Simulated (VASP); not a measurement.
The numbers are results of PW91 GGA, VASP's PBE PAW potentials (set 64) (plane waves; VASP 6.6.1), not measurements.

A VASP calculation is set up with these files.

INCAR:
```
LASPH = .True.   ! aspherical one-centre terms
LORBIT = 11
ENCUT = 520   ! plane-wave cut-off (eV)
SYSTEM = TiSe2
ICHARG = 11   ! fixed density
EDIFF = 1E-7   ! SCF stop (eV)
NELM = 100   ! most electronic steps
ISMEAR = 0
LCHARG = .False.
GGA = 91   ! PW91
LREAL = .False.   ! projection in real space or not
LMAXMIX = 4   ! l cut-off of mixed one-centre charges
PREC = Accurate
LWAVE = .False.
ALGO = Normal   ! blocked Davidson
SIGMA = 0.05   ! width (eV)
```

**POSCAR**
```
TiSe2
3.5458870
  0.4999999771  -0.8660253840   0.0000000000
  0.4999999771   0.8660253840   0.0000000000
  0.0000000000   0.0000000000   1.9045622380
Ti Se
1 2
Direct
  0.0000000000   0.0000000000   1.0000000000
  0.3333330000   0.6666670000   0.2288600144
  0.6666670000   0.3333330000   0.7711399856
```

KPOINTS:
```
k-points along high-symmetry lines
10
Line-mode
Reciprocal
  0.000000   0.000000   0.000000 ! GAMMA
  0.500000  -0.000000   0.000000 ! M

  0.500000  -0.000000   0.000000 ! M
  0.333333   0.333333   0.000000 ! K

  0.333333   0.333333   0.000000 ! K
  0.000000   0.000000   0.000000 ! GAMMA

  0.000000   0.000000   0.000000 ! GAMMA
  0.000000   0.000000   0.500000 ! A

  0.000000   0.000000   0.500000 ! A
  0.500000  -0.000000   0.500000 ! L

  0.500000  -0.000000   0.500000 ! L
  0.333333   0.333333   0.500000 ! H

  0.333333   0.333333   0.500000 ! H
  0.000000   0.000000   0.500000 ! A

  0.500000  -0.000000   0.500000 ! L
  0.500000  -0.000000   0.000000 ! M

  0.333333   0.333333   0.500000 ! H
  0.333333   0.333333   0.000000 ! K
```

POTCAR, in this order: Ti_sv Se (PBE.64 set). Program: vasp_std. Read from the step before: CHGCAR.

The resulting files:

File OSZICAR:
```
       N       E                     dE             d eps       ncg     rms          rms(c)
DAV:   1     0.190617844937E+03    0.19062E+03   -0.11872E+04  2888   0.145E+03
DAV:   2    -0.710014580009E+00   -0.19133E+03   -0.18965E+03  3416   0.354E+02
DAV:   3    -0.169995563979E+02   -0.16290E+02   -0.15775E+02  4728   0.966E+01
DAV:   4    -0.174944386800E+02   -0.49488E+00   -0.49355E+00  3416   0.167E+01
DAV:   5    -0.175213657724E+02   -0.26927E-01   -0.26923E-01  4440   0.293E+00
DAV:   6    -0.175216533298E+02   -0.28756E-03   -0.28755E-03  3440   0.299E-01
DAV:   7    -0.175216622014E+02   -0.88716E-05   -0.88720E-05  4552   0.404E-02
DAV:   8    -0.175216622822E+02   -0.80817E-07   -0.80233E-07  3496   0.416E-03
   1 F= -.17521662E+02 E0= -.17520686E+02  d E =-.195318E-02
```

File OUTCAR:
```
 val. band max:        3.8596881552   @ k =   0.4444   0.1111   0.5000

 cond. band min:       3.9016067430   @ k =   0.2222   0.0000   0.5000



 k-point     1 :       0.0000    0.0000    0.0000
  band No.  band energies     occupation
      1     -53.9860      2.00000
      2     -30.3221      2.00000
      3     -30.3074      2.00000
      4     -30.3074      2.00000
      5     -10.1067      2.00000
      6      -9.0719      2.00000
      7      -1.2545      2.00000
      8       1.3217      2.00000
      9       1.3217      2.00000
     10       2.9210      2.00000
     11       3.9571      0.01877
     12       3.9571      0.01876
     13       3.9969      0.00051
     14       3.9969      0.00051
     15       4.1681      0.00000
     16       6.9258      0.00000

 k-point     2 :       0.0556    0.0000    0.0000
  band No.  band energies     occupation
      1     -53.9858      2.00000
      2     -30.3216      2.00000
      3     -30.3100      2.00000
      4     -30.3080      2.00000
      5     -10.0745      2.00000
      6      -9.0581      2.00000
      7      -1.2125      2.00000
      8       1.2110      2.00000
      9       1.3310      2.00000
     10       2.9831      2.00000
     11       3.4723      2.00000
     12       3.6265      2.00000
     13       4.0696      0.00000
     14       4.3082      0.00000
     15       4.3621      0.00000
     16       6.7609      0.00000

 k-point     3 :       0.1111    0.0000    0.0000
  band No.  band energies     occupation
      1     -53.9852      2.00000
      2     -30.3201      2.00000
      3     -30.3172      2.00000
      4     -30.3097      2.00000
      5      -9.9799      2.00000
      6      -9.0180      2.00000
      7      -1.0885      2.00000
      8       0.9451      2.00000
      9       1.3554      2.00000
     10       2.7558      2.00000
     11       3.0875      2.00000
     12       3.2859      2.00000
     13       4.0296      0.00001
     14       4.5546      0.00000
...
```

The density is held fixed in this step, so its total energy and stress have no physical meaning. Without a dispersion term in the relaxation, distances and binding between the weakly bound layers, chains or molecules are unreliable, and so is what depends on them.

The compound is TiSe2 in the 1T layered structure. It was relaxed first, which changed the volume by +13 %.
